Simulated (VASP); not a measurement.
A convergence study with VASP on AuZn (CsCl type): one setting is varied, all else stays as given below, so the limit is that of these other settings. The cell's lengths are 1 % over those of the tabulated start and one atom is moved, so it is off equilibrium.

```
CELL_PARAMETERS angstrom
      3.18150     0.00000     0.00000
      0.00000     3.18150     0.00000
      0.00000     0.00000     3.18150
ATOMIC_POSITIONS crystal
  Zn 0.50000 0.50000 0.50000
  Au 0.01905 0.00000 0.00000
```

Computed with PBE GGA, VASP's PBE PAW potentials (set 64) (plane waves; VASP). The tightest run used: 1000 eV cut-off, 13×13×13 Γ-centred mesh, first-order Methfessel-Paxton smearing of 0.10 eV, potentials Zn Au.

Q: The settings run are ENCUT = 150; ENCUT = 200; ENCUT = 250; ENCUT = 300; ENCUT = 350; ENCUT = 400; ENCUT = 450; ENCUT = 500; ENCUT = 550; ENCUT = 600; ENCUT = 650; ENCUT = 700; ENCUT = 750; ENCUT = 800; ENCUT = 850; ENCUT = 1000. From which on does the energy per atom stay within 0.005 eV/atom of the tightest run?

A: From ENCUT = 250 on: it is off by 0.0040 there and by no more than 0.005 in any finer run, while ENCUT = 200 is off by 0.2634.
| setting | E (eV/atom) | pressure (GPa) | largest force (eV/Å) | plane waves | difference judged (eV/atom) |
|---|---|---|---|---|---|
| ENCUT = 150 | 1.4564 | -392.38 | 0.688 | 147 | 3.8261 |
| ENCUT = 200 | -2.1064 | -54.79 | 0.178 | 216 | 0.2634 |
| ENCUT = 250 | -2.3657 | -3.81 | 0.186 | 298 | 0.0040 |
| ENCUT = 300 | -2.3733 | 0.39 | 0.188 | 392 | 0.0036 |
| ENCUT = 350 | -2.3696 | 0.21 | 0.190 | 490 | 0.0002 |
| ENCUT = 400 | -2.3694 | 0.53 | 0.191 | 603 | 0.0003 |
| ENCUT = 450 | -2.3699 | 0.77 | 0.191 | 739 | 0.0001 |
| ENCUT = 500 | -2.3700 | 0.82 | 0.191 | 840 | 0.0003 |
| ENCUT = 550 | -2.3699 | 0.82 | 0.191 | 957 | 0.0002 |
| ENCUT = 600 | -2.3699 | 0.83 | 0.191 | 1091 | 0.0001 |
| ENCUT = 650 | -2.3698 | 0.85 | 0.191 | 1230 | 0.0001 |
| ENCUT = 700 | -2.3699 | 0.86 | 0.191 | 1371 | 0.0001 |
| ENCUT = 750 | -2.3699 | 0.86 | 0.191 | 1518 | 0.0001 |
| ENCUT = 800 | -2.3699 | 0.86 | 0.191 | 1675 | 0.0001 |
| ENCUT = 850 | -2.3698 | 0.86 | 0.191 | 1839 | 0.0001 |
| ENCUT = 1000 | -2.3698 | 0.87 | 0.191 | 2329 | 0.0000 |

Left out are rungs that failed or repeat a setting and relaxations that didn't move; long series are thinned to 24 rows.

The compound is AuZn in the CsCl type structure. The cell was not relaxed at this level, it is distorted from the ideal structure. The electron count is odd and the run is not spin-polarised, which forces a metal.
